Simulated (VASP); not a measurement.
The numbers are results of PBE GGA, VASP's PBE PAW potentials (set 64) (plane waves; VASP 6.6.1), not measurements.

VASP input:

### INCAR
```
# general
SYSTEM =Pt
PREC   =Accurate
ENCUT  =520
LREAL  =.FALSE.
LASPH  =.TRUE.
ICHARG =11

# electronic loop
EDIFF  =1E-7
NELM   =100
ALGO   =Normal
LMAXMIX=6

# smearing
ISMEAR =0
SIGMA  =0.05

# functional
GGA    =PE

# output
LWAVE  =.FALSE.
LCHARG =.FALSE.
LORBIT =11
```

File KPOINTS:
```
k-points along high-symmetry lines
15
Line-mode
Reciprocal
  0.000000   0.000000   0.000000 ! GAMMA
  0.500000   0.000000   0.500000 ! X

  0.500000   0.000000   0.500000 ! X
  0.625000   0.250000   0.625000 ! U

  0.375000   0.375000   0.750000 ! K
  0.000000   0.000000   0.000000 ! GAMMA

  0.000000   0.000000   0.000000 ! GAMMA
  0.500000   0.500000   0.500000 ! L

  0.500000   0.500000   0.500000 ! L
  0.500000   0.250000   0.750000 ! W

  0.500000   0.250000   0.750000 ! W
  0.500000   0.000000   0.500000 ! X
```

POSCAR:
```
Pt
2.8046060
  0.0000000000   0.7071068468   0.7071068468
  0.7071068468   0.0000000000   0.7071068468
  0.7071068468   0.7071068468   0.0000000000
Pt
1
Cart
  0.0000000000   0.0000000000   0.0000000000
```

POTCAR, in this order: Pt (PBE.64 set). Program: vasp_std. Read from the step before: CHGCAR.

The run wrote:

OUTCAR:
```
 ion  position               nearest neighbor table
   1  0.000  0.000  0.000-
  LATTYP: Found a face centered cubic cell.
 ALAT       =     3.9663122106
 Subroutine PRICEL returns:
 Original cell was already a primitive cell.
 Subroutine GETGRP returns: Found 48 space group operations
The static configuration has the point symmetry O_h .
The dynamic configuration has the point symmetry O_h .
 Subroutine INISYM returns: Found 48 space group operations
   k-points           NKPTS =     90   k-points in BZ     NKDIM =     90   number of bands    NBANDS=      9
   number of dos      NEDOS =    301   number of ions     NIONS =      1
   total plane-waves  NPLWV =  13824
   dimension x,y,z NGX =    24 NGY =   24 NGZ =   24
   dimension x,y,z NGXF=    48 NGYF=   48 NGZF=   48
   ions per type =               1
   PREC   = accura    normal or accurate (medium, high low for compatibility)
   ISTART =      0    job   : 0-new  1-cont  2-samecut
   ICHARG =     11    charge: 1-file 2-atom 10-const
   ISPIN  =      1    spin polarized calculation?
   LNONCOLLINEAR =      F non collinear calculations
   LSORBIT =      F    spin-orbit coupling
   INIWAV =      1    electr: 0-lowe 1-rand  2-diag
   ENCUT  =  520.0 eV  38.22 Ry    6.18 a.u.   5.21  5.21  5.21*2*pi/ulx,y,z
   NELM   =    100;   NELMIN=  2; NELMDL= -5     # of ELM steps
   EDIFF  = 0.1E-06   stopping-criterion for ELM
   LREAL  =      F    real-space projection
   NLSPLINE    = F    spline interpolate recip. space projectors
   LMAXMIX     =    6 max onsite mixed and CHGCAR
   VOSKOWN=      0    Vosko Wilk Nusair interpolation
   EDIFFG = 0.1E-05   stopping-criterion for IOM
   NSW    =      0    number of steps for IOM
   NBLOCK =      1;   KBLOCK =      1    inner block; outer block
   IBRION =     -1    ionic relax: 0-MD 1-quasi-New 2-CG
   NFREE  =      0    steps in history (QN), initial steepest desc. (CG)
   ISIF   =      2    stress and relaxation
   ISYM   =      2    0-nonsym 1-usesym 2-fastsym
   TEIN   =    0.0    initial temperature
   TEBEG  =    0.0;   TEEND  =   0.0 temperature during run
   SMASS  =  -3.00    Nose mass-parameter (am)
   PSTRESS=    0.0 pullay stress
   NELECT =      10.0000    total number of electrons
   EFERMI =   0.00;   METHOD = LEGACY
   ISMEAR =     0;   SIGMA  =   0.05  broadening in eV -4-tet -1-fermi 0-gaus
   IALGO  =     38    algorithm
   LDIAG  =      T    sub-space diagonalisation (order eigenvalues)
   IMIX   =      4    mixing-type and parameters
     AMIX     =   0.40;   BMIX     =  1.00
     AMIX_MAG =   1.60;   BMIX_MAG =  1.00
     AMIN     =   0.10
   GGA     = PE    functional components
   VOSKOWN =     0    Vosko Wilk Nusair interpolation
   LHFCALC =     F    Hartree Fock is set to
   LHFONE  =     F    Hartree Fock one center treatment
   AEXX    =    0.0000 exact exchange contribution
   IVDW    =     0    specifies the selected vdW correction
   LEPSILON=     F    determine dielectric tensor
   LRPA    =     F    only Hartree local field effects (RPA)
  energy-cutoff  :      520.00
  volume of cell :       15.60
      direct lattice vectors                 reciprocal lattice vectors
     0.000000000  1.983156105  1.983156105    -0.252123370  0.252123370  0.252123370
     1.983156105  0.000000000  1.983156105     0.252123370 -0.252123370  0.252123370
     1.983156105  1.983156105  0.000000000     0.252123370  0.252123370 -0.252123370
 k-point     1 :   0.0000 0.0000 0.0000  plane waves:     411
 k-point     2 :   0.0357 0.0000 0.0357  plane waves:     411
 k-point     3 :   0.0714 0.0000 0.0714  plane waves:     419
 k-point     4 :   0.1071 0.0000 0.1071  plane waves:     423
 k-point     5 :   0.1429 0.0000 0.1429  plane waves:     419
 k-point     6 :   0.1786 0.0000 0.1786  plane waves:     415
 k-point     7 :   0.2143 0.0000 0.2143  plane waves:     415
 k-point     8 :   0.2500 0.0000 0.2500  plane waves:     431
 k-point     9 :   0.2857 0.0000 0.2857  plane waves:     431
 k-point    10 :   0.3214 0.0000 0.3214  plane waves:     432
 k-point    11 :   0.3571 0.0000 0.3571  plane waves:     432
...
```

**OSZICAR**
```
       N       E                     dE             d eps       ncg     rms          rms(c)
DAV:   1     0.396475823615E+02    0.39648E+02   -0.55648E+03  1684   0.102E+03
DAV:   2    -0.555420384496E+01   -0.45202E+02   -0.42943E+02  1716   0.189E+02
DAV:   3    -0.597309666959E+01   -0.41889E+00   -0.41593E+00  1875   0.187E+01
DAV:   4    -0.597471083537E+01   -0.16142E-02   -0.16139E-02  1837   0.120E+00
DAV:   5    -0.597472364128E+01   -0.12806E-04   -0.12806E-04  1886   0.964E-02
DAV:   6    -0.597472378598E+01   -0.14471E-06   -0.14617E-06  1820   0.913E-03
DAV:   7    -0.597472378762E+01   -0.16381E-08   -0.18768E-08  1858   0.991E-04
   1 F= -.59747238E+01 E0= -.59742617E+01  d E =-.924249E-03
```

**OUTCAR**
```
 val. band max:       10.8186329736   @ k =   0.5804   0.1607   0.5804

 cond. band min:      10.8302339901   @ k =   0.5179   0.0357   0.5179



 k-point     1 :       0.0000    0.0000    0.0000
  band No.  band energies     occupation
      1       0.7854      2.00000
      2       7.0416      2.00000
      3       7.0416      2.00000
      4       7.0416      2.00000
      5       9.0809      2.00000
      6       9.0809      2.00000
      7      25.3540      0.00000
      8      30.1319      0.00000
      9      30.1319      0.00000

 k-point     2 :       0.0357    0.0000    0.0357
  band No.  band energies     occupation
      1       0.8520      2.00000
      2       6.9982      2.00000
      3       7.0753      2.00000
      4       7.0753      2.00000
      5       9.0330      2.00000
      6       9.0982      2.00000
      7      25.4569      0.00000
      8      29.9080      0.00000
      9      30.1424      0.00000

 k-point     3 :       0.0714    0.0000    0.0714
  band No.  band energies     occupation
      1       1.0501      2.00000
      2       6.8722      2.00000
      3       7.1761      2.00000
      4       7.1761      2.00000
      5       8.8942      2.00000
      6       9.1494      2.00000
      7      25.7595      0.00000
      8      29.4145      0.00000
      9      30.1541      0.00000

 k-point     4 :       0.1071    0.0000    0.1071
  band No.  band energies     occupation
      1       1.3733      2.00000
      2       6.6757      2.00000
      3       7.3430      2.00000
      4       7.3430      2.00000
      5       8.6789      2.00000
      6       9.2327      2.00000
      7      26.2449      0.00000
      8      28.9014      0.00000
      9      30.1025      0.00000

 k-point     5 :       0.1429    0.0000    0.1429
  band No.  band energies     occupation
      1       1.8095      2.00000
      2       6.4255      2.00000
      3       7.5740      2.00000
      4       7.5740      2.00000
...
```

The density is held fixed in this step, so its total energy and stress have no physical meaning. Unless said otherwise, spin-orbit coupling is left out, though it shifts the bands of the heavy elements here.

The compound is Pt in the fcc structure. It was relaxed first. It is a metal: the "val. band max" and "cond. band min" in the log are only the sampled levels just below and above the Fermi level, and the small distance between them is no band gap.
